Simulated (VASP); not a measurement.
VASP runs on SiC (space group P6_3mc) share one base input (PBE GGA, plane waves, VASP's PBE PAW potentials (set 64)) and change the settings named in each case.

### POSCAR
```
SiC
1
    3.0282530000     0.0000000000     0.0000000000
   -1.5141260000     2.6225440000     0.0000000000
    0.0000000000     0.0000000000    19.8056320000
Si C
8 8
Direct
  0.3333330000   0.6666670000   0.8752000000
  0.6666670000   0.3333330000   0.3752000000
  0.3333330000   0.6666670000   0.6249900000
  0.6666670000   0.3333330000   0.1249900000
  0.0000000000   0.0000000000   0.0000900000
  0.0000000000   0.0000000000   0.5000900000
  0.6666670000   0.3333330000   0.7501000000
  0.3333330000   0.6666670000   0.2501000000
  0.3333330000   0.6666670000   0.3441300000
  0.6666670000   0.3333330000   0.8441300000
  0.6666670000   0.3333330000   0.2187200000
  0.3333330000   0.6666670000   0.7187200000
  0.0000000000   0.0000000000   0.5938500000
  0.0000000000   0.0000000000   0.0938500000
  0.3333330000   0.6666670000   0.9689300000
  0.6666670000   0.3333330000   0.4689300000
```

File KPOINTS:
```
K-points
0
G
  6 6 1
```

### INCAR
```
SYSTEM = SiC
PREC = Accurate
ENCUT = 400
EDIFF = 1E-6
NELM = 100
ALGO = Normal
LREAL = Auto
LASPH = .TRUE.
ISMEAR = 0
SIGMA = 0.01
GGA = PE
LWAVE = .FALSE.
LCHARG = .FALSE.
ISIF = 2
```

POTCAR, in this order: Si C (PBE.64 set). Program: vasp_std.

```json
[
 {"change": "base run", "E(σ→0) (eV/atom)": "-7.4998", "pressure (GPa)": "14.66", "−TS (eV)": "0.0000"},
 {"change": "EDIFF = 1E-09, ENCUT = 560, KPOINTS 9×9×2 Γ-centred mesh", "E(σ→0) (eV/atom)": "-7.5000", "pressure (GPa)": "15.76", "−TS (eV)": "0.0000"},
 {"change": "ENCUT = 320, GGA removed, KPOINTS 6×6×6 Γ-centred mesh, POTCAR Si C (LDA.64 set)", "E(σ→0) (eV/atom)": "-8.3183", "pressure (GPa)": "[?]", "−TS (eV)": "0.0000"},
 {"change": "ENCUT = 240, KPOINTS 3×3×3 Γ-centred mesh", "E(σ→0) (eV/atom)": "-7.3768", "pressure (GPa)": "-2.24", "−TS (eV)": "0.0000"},
 {"change": "ENCUT = 200, GGA removed, KPOINTS 4×4×4 Γ-centred mesh shifted by (0.5, 0.5, 0.5), POTCAR Si C (LDA.64 set)", "E(σ→0) (eV/atom)": "-8.3688", "pressure (GPa)": "-19.68", "−TS (eV)": "0.0000"},
 {"change": "GGA removed, ISMEAR = 1, SIGMA = 0.2, KPOINTS 4×4×4 Γ-centred mesh, POTCAR Si C (LDA.64 set)", "E(σ→0) (eV/atom)": "-8.2849", "pressure (GPa)": "7.01", "−TS (eV)": "0.0042"},
 {"change": "ENCUT = 200, ISMEAR = -1, SIGMA = 0.272, KPOINTS 2×2×2 Γ-centred mesh shifted by (0.5, 0.5, 0.5)", "E(σ→0) (eV/atom)": "-7.6786", "pressure (GPa)": "-12.60", "−TS (eV)": "-0.0059"}
]
```

Question: Complete the blanks.

Answer: 
- ENCUT = 320, GGA removed, KPOINTS 6×6×6 Γ-centred mesh, POTCAR Si C (LDA.64 set), pressure (GPa): 1.78

Energies of different potentials or functionals have different zeros.  Cutoffs of 200 to 320 eV are too low for carbon: the energies there are not converged, and the pressures, the blank's included, carry a large Pulay error and don't show the crystal's true stress. At 400 eV a smaller Pulay error remains.

Left out are runs that ran out of time, are held back, or changed the cell or the kind of run, fixed moments of cells without a moment, rows past the twelfth, gaps on odd meshes, pressures of charged cells and columns that move by less than the noise.

The structure comes from a computed database's SiC entry; how it stands against other phases isn't given here. The cell was not relaxed at this level, its lattice was scaled by up to 2.5 %.
